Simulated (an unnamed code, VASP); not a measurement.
**Ta2O5: VASP beside the unnamed code**

Aim: how closely do two programs agree when they are given the same cell, functional and k mesh? Of the first pair: The structure shown is frame 381 of the unnamed code's trajectory.

Calculated with the unnamed code; plane waves, with VASP 6.6.1 beside it; r2SCAN.

**1. The structure**

The cell holds 98 atoms: 70 O and 28 Ta. Cell: a = 11.112 Å, b = 11.112 Å, c = 11.112 Å, α = 90.0°, β = 90.0°, γ = 90.0°. As first built, before any earlier steps moved the atoms or strained the cell (in the runner's words): 98 atoms (70 O, 28 Ta) packed at random in a cube at 7.49 g/cm^3 and pushed apart as soft spheres, cations and anions kept from their own kind; a start for melting by ab initio MD, not an equilibrated structure.

**2. The unnamed code: dynamics, r2SCAN**

The unnamed code runs on its default PAW (the set named soft_2) files.

One frame of this run of dynamics is then solved in both programs, so the motion causes no difference.

The input, input.yaml:

```yaml
crystal:
  lattice:
    - [11.1116, 0.0, 0.0]
    - [0.0, 11.1116, 0.0]
    - [0.0, 0.0, 11.1116]
  atoms:
    - { symbol: O, position: [0.06239, 0.86687, 0.73034] }
    - { symbol: O, position: [0.53614, 0.97987, 0.30206] }
    - { symbol: O, position: [0.47704, 0.44009, 0.22978] }
    - { symbol: O, position: [0.38144, 0.02432, 0.5484] }
    - { symbol: O, position: [0.86766, 0.66091, 0.39369] }
    - { symbol: O, position: [0.97073, 0.55532, 0.79564] }
    - { symbol: O, position: [0.75429, 0.56853, 0.54839] }
    - { symbol: O, position: [0.08306, 0.0841, 0.34809] }
    - { symbol: O, position: [0.05024, 0.60413, 0.10782] }
    - { symbol: O, position: [0.77564, 0.89589, 0.39485] }
    - { symbol: O, position: [0.74549, 0.79145, 0.60076] }
    - { symbol: O, position: [0.92459, 0.19292, 0.53258] }
    - { symbol: O, position: [0.26399, 0.52968, 0.47866] }
    - { symbol: O, position: [0.55523, 0.23073, 0.56792] }
    - { symbol: O, position: [0.50629, 0.72404, 0.77026] }
    - { symbol: O, position: [0.69191, 0.91025, 0.1484] }
    - { symbol: O, position: [0.7578, 0.35027, 0.41855] }
    - { symbol: O, position: [0.78517, 0.36319, 0.66019] }
    - { symbol: O, position: [0.50913, 0.57276, 0.57719] }
    - { symbol: O, position: [0.39691, 0.2012, 0.72749] }
    - { symbol: O, position: [0.08598, 0.21976, 0.08243] }
    - { symbol: O, position: [0.23631, 0.38814, 0.10945] }
    - { symbol: O, position: [0.20092, 0.5274, 0.93088] }
    - { symbol: O, position: [0.81349, 0.10382, 0.95241] }
    - { symbol: O, position: [0.31579, 0.88574, 0.77705] }
    - { symbol: O, position: [0.16762, 0.09309, 0.66444] }
    - { symbol: O, position: [0.46031, 0.99537, 0.9975] }
    - { symbol: O, position: [0.12071, 0.74684, 0.9219] }
    - { symbol: O, position: [0.59114, 0.20654, 0.91809] }
    - { symbol: O, position: [0.74245, 0.1321, 0.39968] }
[... 62 atom lines left out ...]
    - { symbol: Ta, position: [0.99442, 0.68292, 0.2587] }
    - { symbol: Ta, position: [0.76586, 0.50674, 0.3852] }
    - { symbol: Ta, position: [0.85423, 0.46523, 0.06484] }
    - { symbol: Ta, position: [0.14842, 0.36451, 0.96223] }
    - { symbol: Ta, position: [0.93375, 0.99901, 0.02425] }
    - { symbol: Ta, position: [0.4536, 0.85246, 0.88733] }
kpoints:
  mp_grid: { grid: [1, 1, 1] }
hamiltonian:
  xc: r2scan
scf:
  occupations: { method: fermi_dirac, width: 0.05 }
output:
  forces: true
md:
  timestep: 1.5
  n_steps: 890
  ensemble: nvt_nose_hoover
  temperature: 300
  initial_velocities: maxwell_boltzmann
  seed: 308
```

Run with:

```
$ dft run input.yaml --threads 32 --pin off --max-ram 143360MiB --backend cuda --events-out ev --progress --plain --runs-dir out
```

Numbers of over 12 decimals in the logs are rounded to 6 here.

The log of the run:

```text
Warning: md: disabling space-group detection — thermal motion breaks the input geometry's symmetry, so no spatial operation reduces the k-mesh or symmetrises the density; time reversal is kept, so that k and −k are solved as one point where they differ and the mesh holds both, and exact exchange and, on two spinor components, a DFT+U term hold to it where the run has them: on two components no moment then forms, and  [...]
Engine: dft, aarch64-unknown-linux-gnu
Pseudopotentials: kind: paw
Pseudopotential: O, paw, valence charge 6, recommended cutoff 500 eV (meta_gga), O.paw
Pseudopotential: Ta, paw, valence charge 13, recommended cutoff 500 eV (meta_gga), Ta.paw
Functional definition: r2SCAN
  parameter k0 = 0.174
  parameter k1 = 0.065
  parameter a1 = 4.9479
  exchange = r2scan_x(k0 = k0, k1 = k1, a1 = a1)
  correlation = r2scan_c
[...]
Crystal: 98 atoms, lattice volume = 1371.923 Å³
Basis set: ecut = 500 eV, 34889 PW (Γ), exchange–correlation on 360×360×360 points (64 copies of the dense FFT grid, shifted against one another)
Bands: 490, of which v1, the nominal top of the filled ones, is band 392 counted from 1 (391 counted from 0)
Symmetry: 1 space group operations
k-points: 1
Non-local potential: O, projectors of the file, l = 0: 2, l = 1: 2, l = 2: 1
Non-local potential: Ta, projectors of the file, l = 0: 3, l = 1: 2, l = 2: 2, l = 3: 1
PAW form: soft (Blöchl's): semilocal exchange-correlation on the pseudo side does not see the compensation charge
PAW frozen core: O, regenerated for the run's functional (the file was generated under x = pbe(κ = 0.804, μ = 0.219515), c = pbe(β = 0.066725))
PAW frozen core: Ta, regenerated for the run's functional (the file was generated under x = pbe(κ = 0.804, μ = 0.219515), c = pbe(β = 0.066725))
PAW one-centre angular grid: O, 302 points (default); XC on 160 Gauss nodes
PAW one-centre angular grid: Ta, 590 points (default); XC on 160 Gauss nodes
Initial density: superposition of atomic densities (neutral atoms: chi_scale 0, normalization atom), corrected by the library's trained network
Initial wavefunctions: pseudopotential atomic-orbital guess
[...]
Functional: x = r2scan, c = r2scan; τ floored in thin density (d = 2e-4 eV/Å³)
SCF iter   1: F=—  HF=-318340.988774 eV  |F-HF|=—  |Δ(HF+E_count)|=         —  Δρ=1.17e-2  dr2=2.10e0  dr2_τ=6.83e0  ethr=1.77e-3  ⟨swp⟩=6.0  Hψ=1829  notcnv=0  defer=37
preconditioner: auto → Resta (q_TF=auto, 2.485 Å⁻¹)  ε∞=4.7  [insulator: Δε(μ)=3.543 eV  Ē_g=12.279 eV  σ=0.050 eV  W_gap=1.00  n_scr=364 (ndim 8)  ℏωp=23.7 eV  f_vac=0.158  D(μ)=0.00/eV (n_scr^D=0)  ε∞_Penn≈4.7]
SCF iter   2: F=—  HF=-318342.121544 eV  |F-HF|=—  |Δ(HF+E_count)|=    1.13e0  Δρ=6.01e-3  dr2=1.97e-1  dr2_τ=1.12e-1  ethr=2.68e-4  ⟨swp⟩=2.0  Hψ=850  notcnv=0  defer=89
SCF iter   3: F=—  HF=-318342.147220 eV  |F-HF|=—  |Δ(HF+E_count)|=   2.57e-2  Δρ=2.78e-3  dr2=6.78e-2  dr2_τ=6.78e-3  ethr=2.52e-5  ⟨swp⟩=2.0  Hψ=519  notcnv=0  defer=53
automatic band count: iteration 3 solves 454 bands in place of 490: the levels show a gap, and the empty bands left out lie too high to hold charge; the band table lists the bands solved (type scf.n_extra_bands for more)
SCF iter   4: F=—  HF=-318342.155500 eV  |F-HF|=—  |Δ(HF+E_count)|=   8.28e-3  Δρ=6.97e-4  dr2=6.20e-3  dr2_τ=1.11e-3  ethr=8.65e-6  ⟨swp⟩=2.0  Hψ=611  notcnv=0  defer=53
[...]
SCF iter  11: F=-318342.156110 eV  HF=-318342.156110 eV  |F-HF|=5.66e-8  |Δ(HF+E_count)|=   2.13e-7  Δρ=1.46e-6  dr2=5.07e-8  dr2_τ=3.18e-9  ethr=1.25e-11  ⟨swp⟩=4.0  Hψ=1435  notcnv=0
SCF 1 converged in 11 iterations: F = -318342.156110 eV  dr2 = 5.07e-8
  greatest PAW one-centre occupation: 0.998 electrons in one spin orbital (limit 2), on the Ta atom at site 80 (counted from 0), in its partial waves of l = 0
md step     0: t =     0.00 fs  T =   300.0 K  F+E_penalty+E_count = -318342.15610997 eV  E_kin = 3.761466 eV  conserved = -318338.39464400 eV  (11 SCF iters)
[... from here on, the SCF cycles and remarks between the steps are left out ...]
md step    72: t =   108.00 fs  T =   361.6 K  F+E_penalty+E_count = -318343.98816355 eV  E_kin = 4.533463 eV  conserved = -318338.40064309 eV  (4 SCF iters)
md step   162: t =   243.00 fs  T =   316.8 K  F+E_penalty+E_count = -318344.47211415 eV  E_kin = 3.972200 eV  conserved = -318338.40457252 eV  (4 SCF iters)
md step   252: t =   378.00 fs  T =   272.2 K  F+E_penalty+E_count = -318344.83883388 eV  E_kin = 3.413230 eV  conserved = -318338.40611170 eV  (4 SCF iters)
md step   342: t =   513.00 fs  T =   284.1 K  F+E_penalty+E_count = -318345.54428631 eV  E_kin = 3.561640 eV  conserved = -318338.40910411 eV  (4 SCF iters)
md step   432: t =   648.00 fs  T =   308.5 K  F+E_penalty+E_count = -318345.98980720 eV  E_kin = 3.868157 eV  conserved = -318338.40909424 eV  (4 SCF iters)
md step   522: t =   783.00 fs  T =   318.7 K  F+E_penalty+E_count = -318345.45567412 eV  E_kin = 3.995579 eV  conserved = -318338.40648168 eV  (4 SCF iters)
md step   612: t =   918.00 fs  T =   351.2 K  F+E_penalty+E_count = -318345.50250835 eV  E_kin = 4.403630 eV  conserved = -318338.40672295 eV  (4 SCF iters)
md step   702: t =  1053.00 fs  T =   278.6 K  F+E_penalty+E_count = -318345.39525879 eV  E_kin = 3.493658 eV  conserved = -318338.40655958 eV  (4 SCF iters)
md step   792: t =  1188.00 fs  T =   316.1 K  F+E_penalty+E_count = -318345.89697716 eV  E_kin = 3.963268 eV  conserved = -318338.40917628 eV  (4 SCF iters)
md step   882: t =  1323.00 fs  T =   289.7 K  F+E_penalty+E_count = -318345.87226662 eV  E_kin = 3.632106 eV  conserved = -318338.40952827 eV  (4 SCF iters)
md step   889: t =  1333.50 fs  T =   264.3 K  F+E_penalty+E_count = -318345.57422571 eV  E_kin = 3.314401 eV  conserved = -318338.40781369 eV  (4 SCF iters)
md step   890: t =  1335.00 fs  T =   266.5 K  F+E_penalty+E_count = -318345.60406359 eV  E_kin = 3.341078 eV  conserved = -318338.40839912 eV  (8 SCF iters)
SCF converged after 8 iterations
the last check of whether an eigenvalue changes by more than its tolerance under the output density was not made (final_scf_spared)
Free energy (F): -318345.604064 eV
Harris-Foulkes:  -318345.604064 eV  (|F-HF|=1.21e-8)
Internal energy: -318345.604064 eV  (E = F + TS)
E sigma→0 (E₀):  -318345.604064 eV
Fermi energy:    8.155612 eV
--- Per-component energies (eV) ---
  E_band       = -8484.904821
  E_kinetic    = 22488.986063
  E_local      = -64971.861662  (includes V_loc(G=0)·N_el)
  E_nonlocal   = 3730.603024
  E_hartree    = 24498.594907
  E_xc         = -10819.448827
  E_vxc        = -13554.218455  (∫ρ·V_xc dr)
  E_paw        = -247048.234090  (= ΣΔE_a)
  E_vpaw       = -5965.850225  (= ΣTr[D̂ρ^β])
  E_aug_tail   = 0.073695  (compensation charges beyond the density's cutoff)
  E_vtau       = 790.176956  (kinetic-family band-sum trace: ∫τ·v_τ [+ j·A + Jᵃ·Aᵃ] dr)
  E_ewald      = -46200.905462
  E_core_change = -23.411711  (= ΣΔE_core)
  E_smearing   = -0.000000  (= −TS)
  E_closure    = 0.000000  (closes the sum)
  Σ components = -318345.604064   (vs F -318345.604064, Δ=0.00e0)
--- Forces (eV/Å), atoms counted from 1 ---
[... 98 lines of forces left out ...]
  max |Σ_I F_I| component: 3.36e-4 eV/Å
--- MD trajectory: 890 steps, t = 0.0 → 1335.0 fs ---
  final state: T = 266.5 K   F+E_penalty+E_count = -318345.60406359 eV   E_kin = 3.341078 eV
  conserved energy: peak-to-peak 1.717e-2 eV (1.752e-4 eV/atom) over 1335.0 fs
```

The job ended after 7.1 min (1 × NVIDIA GB200 with 32 threads of Arm Neoverse V2, shared host; peak memory 1.5 GiB).

The column dr2 measures how far the density is from self-consistency, as an energy; F and HF (Harris–Foulkes) agree once it is small.

**3. VASP: single point, r2SCAN, pair 1**

The same cell, functional, mesh and smearing now go to VASP, with its own data sets.

Lines of VASP's logs that name or quote its potential files are left out.

The input, INCAR:

```
SYSTEM = Ta2O5
PREC = Accurate
ENCUT = 580
EDIFF = 1E-06
NELM = 120
ISMEAR = -1
SIGMA = 0.05
LREAL = Auto
ALGO = Normal
METAGGA = R2SCAN
LASPH = .TRUE.
NBANDS = 432
LORBIT = 11
LWAVE = .FALSE.
LCHARG = .FALSE.
ISIF = 2
GGA_COMPAT = .FALSE.
EFERMI = MIDGAP
LMIXTAU = .TRUE.
```

The input, POSCAR:

```
Ta2O5
1.0
   11.1116000000      0.0000000000      0.0000000000
    0.0000000000     11.1116000000      0.0000000000
    0.0000000000      0.0000000000     11.1116000000
O Ta
70 28
Direct
    0.0553475647      0.8548723856      0.7201483135
    0.5513157421      0.9551279744      0.2836675186
    0.5035278448      0.4432304979      0.2146405558
    0.4516901256      0.0170092516      0.5141473775
    0.8946506354      0.6770402102      0.3855430361
    0.9500881961      0.5536556392      0.8014147378
    0.7538068325      0.5942438533      0.5401562331
    0.0966557471      0.0887360956      0.3735735628
    0.0598473667      0.6033334533      0.1061953274
    0.7791857158      0.8890708809      0.3915727708
    0.7632564167      0.8070844883      0.6232225782
    0.9176896217      0.2033910508      0.5357464272
    0.2394794629      0.5016379279      0.5333165341
    0.5650851363      0.2458691818      0.5629252313
    0.4404406206      0.6890096836      0.7637963930
    0.7205082976      0.8917707621      0.0808164441
    0.7649663415      0.3701537132      0.4187515749
    0.7970049318      0.3615140934      0.6562511250
    0.5232369776      0.5840743007      0.5976637028
    0.3930127074      0.1731523813      0.7242881313
    0.0983656719      0.2284099500      0.0799164837
    0.2642283740      0.3707836855      0.1035854422
    0.2142805717      0.5326865618      0.9518881169
    0.8227437993      0.0962057669      0.9839267072
    0.2892472731      0.8730515857      0.7459771770
    0.1238345513      0.0827063609      0.6993592282
    0.4803088664      0.9880665251      0.0113754995
    0.1186147809      0.7600165593      0.9210194751
    0.5900140394      0.1997012131      0.9103999424
    0.7185283848      0.1408438029      0.3882429173
[... 62 atom lines left out ...]
    0.0171352460      0.6828899528      0.2516289283
    0.7799056841      0.5358364232      0.3805032579
    0.8646819540      0.4668994564      0.0673170381
    0.1592929911      0.3647539508      0.9689873646
    0.9090500018      0.9445984377      0.0526476835
    0.4164116779      0.8434428885      0.8430829044
```

The input, KPOINTS:

```
Automatic mesh
0
Gamma
1 1 1
0 0 0
```

Potentials, in the order of the species: O and Ta_pv (PBE family, release 64).

Run with:

```
$ export OMP_NUM_THREADS=3
$ mpirun -np 1 vasp_gam
```

The log of the run:

```text
[banner, memory and clock lines left out]
running    1 mpi-ranks, on    1 nodes
[...]
Offloading initialized ...    1 GPUs detected
[...]
|                                                                             |
|               ----> ADVICE to this user running VASP <----                  |
|                                                                             |
|     You enforced a specific xc type in the INCAR file but a different       |
|     [... a line on the potential file left out ...]
|     I HOPE YOU KNOW WHAT YOU ARE DOING!                                     |
|                                                                             |

 LDA part: xc-table for (None), standard interpolation
 POSCAR, INCAR and KPOINTS ok, starting setup
[...]
entering main loop
       N       E                     dE             d eps       ncg     rms          rms(c)
DAV:   1     0.860689892383E+04    0.86069E+04   -0.49541E+05   864   0.199E+03
DAV:   2    -0.137016827736E+04   -0.99771E+04   -0.95729E+04  1000   0.566E+02
DAV:   3    -0.246679029112E+04   -0.10966E+04   -0.10878E+04   952   0.181E+02
DAV:   4    -0.249848220134E+04   -0.31692E+02   -0.31528E+02  1008   0.322E+01
[...]
DAV:  18    -0.206377436985E+04   -0.48482E-05   -0.42574E-06   848   0.434E-03    0.309E-03
DAV:  19    -0.206377437223E+04   -0.23804E-05   -0.13169E-06   584   0.250E-03    0.116E-03
DAV:  20    -0.206377437304E+04   -0.80487E-06   -0.57993E-07   552   0.134E-03
   1 F= -.20637744E+04 E0= -.20637744E+04  d E =-.172881E-14
```

From OUTCAR (step 3):

```text
  FREE ENERGIE OF THE ION-ELECTRON SYSTEM (eV)
  ---------------------------------------------------
  free  energy   TOTEN  =     -2063.7743730367 eV

  energy  without entropy=    -2063.7743730367  energy(sigma->0) =    -2063.77437304

[... 1 further part left out ...]
```

The run ends at a pressure of 0.15 GPa, with forces up to 2.7 eV/Å.

**4. Differences**

Known differences besides the potentials themselves: VASP keeps PBE cores, the unnamed code makes them for the functional; the data sets hold 784 valence electrons in the unnamed code (on its default PAW (the set named soft_2) files) and 728 in VASP; the cutoff is 500 eV in the unnamed code and 580 eV in VASP (PREC = Accurate, projectors in real space). Total energies have different zeros and are not compared.

Forces on 9 of the 98 atoms, those with the largest forces and the largest differences (eV/Å; atoms numbered as in POSCAR):

| atom | unnamed code x, y, z | VASP x, y, z |
| --- | --- | --- |
| O25 | -0.622, -0.229, -0.666 | -0.782, -0.206, -0.845 |
| O26 | -0.047, 1.665, -1.312 | -0.045, 1.839, -1.412 |
| O46 | -0.390, 2.248, -0.948 | -0.441, 2.403, -1.004 |
| Ta76 | -0.487, 2.078, -0.211 | -0.479, 2.299, -0.223 |
| Ta86 | 0.587, -1.630, 1.226 | 0.652, -1.697, 1.343 |
| Ta91 | 0.036, -0.559, 0.632 | -0.092, -0.782, 0.621 |
| Ta93 | -1.367, 2.142, -0.782 | -1.477, 2.197, -0.720 |
| Ta95 | -1.564, -2.008, -0.407 | -1.504, -2.061, -0.337 |
| Ta98 | 1.044, -0.184, 1.622 | 1.264, -0.147, 1.726 |

The forces differ by 84 meV/Å r.m.s., which is 11.7 % of the r.m.s. force of 0.721 eV/Å (both taken over all components).

**5. The unnamed code: dynamics, r2SCAN**

One frame of this run of dynamics is then solved in both programs, so the motion causes no difference.

The structure compared here is frame 635 of the unnamed code's trajectory.

This is the run of step 2 again, met here at its other cell.

**6. VASP: single point, r2SCAN, pair 2**

The same cell, functional, mesh and smearing now go to VASP, with its own data sets.

INCAR is that of step 3.

The input, POSCAR:

```
Ta2O5
1.0
   11.1116000000      0.0000000000      0.0000000000
    0.0000000000     11.1116000000      0.0000000000
    0.0000000000      0.0000000000     11.1116000000
O Ta
70 28
Direct
    0.0388782894      0.8525324886      0.7434572879
    0.5474459124      0.9526980813      0.2978868930
    0.4909283992      0.4180316066      0.2347096728
    0.4754490802      0.9937902732      0.5190071637
    0.8703517045      0.6883797113      0.3796032975
    0.9653875229      0.5429461104      0.7868353792
    0.7369775730      0.5886640988      0.5408762014
    0.0934158897      0.0773965945      0.3819431945
    0.0527376795      0.5897440513      0.1283343533
    0.7868353792      0.8939306671      0.3869829727
    0.7484070701      0.8111343101      0.6287123367
    0.9157997048      0.2114006984      0.5250368984
    0.2641383779      0.4595197811      0.5588754095
    0.5621152669      0.2482090788      0.5302566687
    0.4627596386      0.7212282660      0.7341876957
    0.7241081392      0.8903308254      0.1149249433
    0.7513769394      0.3822131826      0.4036322402
    0.7661362900      0.3747435113      0.6391518773
    0.5212570647      0.5523956946      0.5937938731
    0.3996724144      0.2113107023      0.7037690342
    0.0779365708      0.2209402786      0.0746967133
    0.2482990748      0.3488246517      0.1045753987
    0.2016811260      0.5136074013      0.9564779150
    0.8361532093      0.0973757155      0.9830267468
    0.2857374276      0.8677418194      0.7576766622
    0.1204147018      0.0700169193      0.6886496994
    0.4767090248      0.9760970517      0.0155153173
    0.0945858382      0.7253680838      0.9293891069
    0.5906440117      0.2018611181      0.9240793405
    0.7281579610      0.1355340365      0.3865329925
[... 62 atom lines left out ...]
    0.0124554520      0.6824399726      0.2733179740
    0.7615464920      0.5449260233      0.3757334677
    0.8609021203      0.4650095396      0.0781165629
    0.1529032723      0.3542244141      0.9626876417
    0.9201195147      0.9483782714      0.0555275568
    0.4192915512      0.8612621045      0.8732315778
```

KPOINTS is that of step 3.

The log of the run:

```text
[banner, memory and clock lines left out]
running    1 mpi-ranks, on    1 nodes
[...]
Offloading initialized ...    1 GPUs detected
[...]
[... a notice as in an earlier step ...]

 LDA part: xc-table for (None), standard interpolation
 POSCAR, INCAR and KPOINTS ok, starting setup
[...]
entering main loop
       N       E                     dE             d eps       ncg     rms          rms(c)
DAV:   1     0.859427515108E+04    0.85943E+04   -0.49552E+05   864   0.199E+03
DAV:   2    -0.138662395185E+04   -0.99809E+04   -0.95768E+04  1008   0.567E+02
DAV:   3    -0.246648782752E+04   -0.10799E+04   -0.10713E+04   944   0.181E+02
DAV:   4    -0.249907597423E+04   -0.32588E+02   -0.32420E+02  1016   0.326E+01
[...]
DAV:  19    -0.206399835831E+04   -0.43045E-05   -0.30953E-06   800   0.345E-03    0.188E-03
DAV:  20    -0.206399835955E+04   -0.12394E-05   -0.49583E-07   552   0.151E-03    0.103E-03
DAV:  21    -0.206399835992E+04   -0.37355E-06   -0.25397E-07   528   0.952E-04
   1 F= -.20639984E+04 E0= -.20639984E+04  d E =-.352031E-13
```

From OUTCAR (step 6):

```text
  FREE ENERGIE OF THE ION-ELECTRON SYSTEM (eV)
  ---------------------------------------------------
  free  energy   TOTEN  =     -2063.9983599242 eV

  energy  without entropy=    -2063.9983599242  energy(sigma->0) =    -2063.99835992

[... 1 part as in an earlier step ...]
```

The run ends at a pressure of -0.04 GPa, with forces up to 2.6 eV/Å.

[end of part 1 of 2]

[Lines on the potential files, build, host, timing and source positions are cut from VASP's logs without a mark.]

[Logs are printed without paths, hosts, clocks, repeated set-up lines and the standing remarks that a program may print on its own settings, such as how far it seeks lower states.]

[Hosts, paths, dates, database ids (printed as entryN), source tags and the programs' standing remarks are cut or masked in the printed files.]

[VASP runs that did not converge can be left out without a line of their own.]
